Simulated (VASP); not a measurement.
Consider the following.

```xyz
2
Lattice="2.8575 0.0000 0.0000 -1.4287 2.4747 0.0000 0.0000 0.0000 2.8985" Properties=species:S:1:pos:R:3 pbc="T T T"
W     -1.4287     2.4747     1.4493
N      1.4288     0.8249     0.0000
```

Calculation: r2SCAN meta-GGA, VASP's PBE PAW potentials (set 64) (plane waves; VASP 6.6.1). Run with 520 eV cut-off, 16×16×14 Γ-centred mesh, tetrahedra with Blöchl corrections, potentials W_sv N.

### Question
Give the energies of bands 6 to 12 at the high-symmetry points, in eV from the Fermi level.

### Answer

```
band      Γ       M      K       A      L       H
----  -----  ------  -----  ------  -----  ------
6     -6.68  -10.50  -9.75  -11.67  -9.52  -10.33
7     -6.40   -7.58  -7.72   -5.47  -8.33   -8.63
8     -6.40   -5.80  -7.52   -5.47  -7.60   -5.95
9     -4.89   -4.83  -1.90   -2.44  -2.52   -2.71
10     1.44    0.48  -1.50   -2.44   2.46    2.45
11     1.48    2.30  -0.11   -0.13   3.10    2.52
12     1.48    3.14   0.31    1.67   3.14    4.64
```

It has no gap at this level: it comes out as a metal or semimetal.

The structure comes from a computed database's WN entry (P-6m2); how it stands against other phases isn't given here. It was relaxed first. The electron count is odd and the run is not spin-polarised, which forces a metal.
